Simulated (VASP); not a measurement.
The input files of a VASP run:

File POSCAR:
```
SrCl2
1
    0.0000000000     3.4900000000     3.4900000000
    3.4900000000     0.0000000000     3.4900000000
    3.4900000000     3.4900000000     0.0000000000
Sr Cl
1 2
Direct
 -0.0100286533   0.0100286533   0.0243553009
  0.2500000000   0.2500000000   0.2500000000
  0.7500000000   0.7500000000   0.7500000000
```

### INCAR
```
SYSTEM = SrCl2
PREC = Accurate
ENCUT = 400
EDIFF = 1E-6
NELM = 100
ALGO = Normal
LREAL = .FALSE.
LASPH = .TRUE.
ISMEAR = 0
SIGMA = 0.05
GGA = PE
LMAXMIX = 4
LWAVE = .FALSE.
LCHARG = .FALSE.
ISIF = 2
IBRION = 2
NSW = 2
EDIFFG = -0.01
```

KPOINTS:
```
Automatic mesh
0
Gamma
4 4 4
0 0 0
```

POTCAR, in this order: Sr_sv Cl (PBE.64 set). Program: vasp_std.

The run wrote:

standard output:
```
 POSCAR found type information on POSCAR SrCl
 POSCAR found :  2 types and       3 ions
 Reading from existing POTCAR
 Reading from existing POTCAR
 LDA part: xc-table for (Slater+PW92), standard interpolation
 POSCAR, INCAR and KPOINTS ok, starting setup
 WAVECAR not read
 entering main loop
       N       E                     dE             d eps       ncg     rms          rms(c)
DAV:   1     0.130404987501E+03    0.13040E+03   -0.10083E+04   768   0.109E+03
DAV:   2    -0.551721499534E+01   -0.13592E+03   -0.13149E+03  1048   0.230E+02
DAV:   3    -0.128776326942E+02   -0.73604E+01   -0.73549E+01  1120   0.574E+01
DAV:   4    -0.130379159544E+02   -0.16028E+00   -0.16026E+00  1272   0.727E+00
DAV:   5    -0.130404968027E+02   -0.25808E-02   -0.25808E-02  1136   0.704E-01    0.134E+01
DAV:   6    -0.127405139667E+02    0.29998E+00   -0.78898E-01  1024   0.511E+00    0.867E+00
DAV:   7    -0.127505608382E+02   -0.10047E-01   -0.46532E-01  1200   0.422E+00    0.204E+00
DAV:   8    -0.127546039572E+02   -0.40431E-02   -0.65659E-02   968   0.150E+00    0.331E-01
DAV:   9    -0.127560228955E+02   -0.14189E-02   -0.24822E-03  1104   0.311E-01    0.124E-01
DAV:  10    -0.127573880073E+02   -0.13651E-02   -0.11315E-03   840   0.220E-01    0.302E-02
DAV:  11    -0.127574754940E+02   -0.87487E-04   -0.11336E-04  1224   0.595E-02    0.383E-02
DAV:  12    -0.127574877090E+02   -0.12215E-04   -0.15116E-05   888   0.226E-02    0.130E-02
DAV:  13    -0.127574910369E+02   -0.33279E-05   -0.73976E-06  1088   0.150E-02    0.292E-03
DAV:  14    -0.127574910645E+02   -0.27619E-07   -0.22251E-07   704   0.353E-03
   1 F= -.12757491E+02 E0= -.12757491E+02  d E =-.127575E+02
 curvature:   0.00 expect dE= 0.000E+00 dE for cont linesearch  0.000E+00
 trial: gam= 0.00000 g(F)=  0.939E-02 g(S)=  0.000E+00 ort = 0.000E+00 (trialstep = 0.100E+01)
 search vector abs. value=  0.939E-02
 bond charge predicted
       N       E                     dE             d eps       ncg     rms          rms(c)
DAV:   1    -0.127635562590E+02   -0.60652E-02   -0.84280E-01   768   0.649E+00    0.511E-01
DAV:   2    -0.127659831155E+02   -0.24269E-02   -0.32439E-02  1096   0.140E+00    0.276E-01
DAV:   3    -0.127658924383E+02    0.90677E-04   -0.11432E-03  1248   0.183E-01    0.160E-01
DAV:   4    -0.127658729591E+02    0.19479E-04   -0.23299E-04  1104   0.939E-02    0.383E-02
DAV:   5    -0.127658752460E+02   -0.22868E-05   -0.20801E-05  1344   0.324E-02    0.138E-02
DAV:   6    -0.127658750083E+02    0.23770E-06   -0.10932E-06   912   0.672E-03
   2 F= -.12765875E+02 E0= -.12765875E+02  d E =-.838394E-02
 ZBRENT: can't locate minimum, use default step
 trial-energy change:   -0.008384  1 .order   -0.008390   -0.009390   -0.007390
 step:   4.0000(harm=  4.6959)  dis= 0.03173  next Energy=   -12.779537 (dE=-0.220E-01)
```

### OUTCAR
```
------------------------ aborting loop because EDIFF is reached ----------------------------------------
  FORCE on cell =-STRESS in cart. coord.  units (eV):
  Direction    XX          YY          ZZ          XY          YZ          ZX
  --------------------------------------------------------------------------------------
  Total        0.5823973      0.6089316      0.6146645      0.0408515      0.0000000      0.0000000
  in kB       10.9754827     11.4755321     11.5835699      0.7698617      0.0000000      0.0000000
  external PRESSURE =      11.3448616 kB  Pullay stress =       0.0000000 kB
  volume of cell :       85.02
      direct lattice vectors                 reciprocal lattice vectors
     0.000000000  3.490000000  3.490000000    -0.143266476  0.143266476  0.143266476
     3.490000000  0.000000000  3.490000000     0.143266476 -0.143266476  0.143266476
     3.490000000  3.490000000  0.000000000     0.143266476  0.143266476 -0.143266476
 POSITION                                       TOTAL-FORCE (eV/Angst)
 -----------------------------------------------------------------------------------
      0.10414      3.53312      3.49000        -0.261426     -0.109448      0.000000
      1.75293      1.74844      1.74651         0.130713      0.054724      0.013371
      5.24293      5.23844      5.23349         0.130713      0.054724     -0.013371
 -----------------------------------------------------------------------------------
    total drift:                               -0.000722     -0.000320     -0.000000
  FREE ENERGIE OF THE ION-ELECTRON SYSTEM (eV)
  ---------------------------------------------------
  free  energy   TOTEN  =       -12.7658750083 eV

  energy  without entropy=      -12.7658750083  energy(sigma->0) =      -12.76587501
```
(Selected blocks of OUTCAR.)

### Question
From input and log, find the fault in this run and mend it.

### Answer
The cause: NSW is too small for the relaxation to finish. The run did not converge; its last values are not results. Against the sound run, the energy per atom (σ→0) increases by 0.005 eV/atom; the pressure rises by 0.13 GPa; the largest force increases by 0.275 eV/Å; the band gap falls by 0.01 eV. To mend it, set NSW = 40.

The mended run (PBE GGA, plane waves, VASP's PBE PAW potentials (set 64)) converges, and its OSZICAR ends with
```
   7 F= -.12780525E+02 E0= -.12780525E+02  d E =-.232850E-03
```

The compound is SrCl2 in the fluorite structure. In the starting cell atoms are displaced from their ideal sites.
